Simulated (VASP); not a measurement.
The cell holds one KI (rock salt) (110) slab, with vacuum along c, ions free to move until forces fall under 0.03 eV/Å, no reconstruction beyond this cell, dipole correction on. Ionisation potential and electron affinity count from the cell's own band edges, surface states included.

Data:

```xyz
8
Lattice="5.0828 0.0000 0.0000 0.0000 7.1882 0.0000 0.0000 0.0000 25.4164" Properties=species:S:1:pos:R:3 pbc="T T T"
K      0.0000     0.0000     9.1228
K      2.5414     3.5941    11.2855
K      0.0000     0.0000    14.1308
K      2.5414     3.5941    16.2936
I      2.5414     0.0000    11.4733
I      0.0000     3.5941     8.8709
I      2.5414     0.0000    16.5455
I      0.0000     3.5941    13.9430
```

Level of theory: PBE GGA, VASP's PBE PAW potentials (set 64) (plane waves; VASP). Settings: 400 eV cut-off, 4×3×1 Γ-centred mesh, Gaussian smearing of 0.050 eV, potentials K_sv I.

Slab and bulk use different k-meshes, so the surface energy is good to a few per cent at best. Unless said otherwise, spin-orbit coupling is left out, though it shifts the bands of the heavy elements here.

The surface energy is 0.17 J/m². The ionisation potential is 5.41 eV. The electron affinity is 1.96 eV and the band gap (on the k-mesh) is 3.45 eV.

The cell is a thin slab with vacuum, built from KI (rock salt): (110) face.
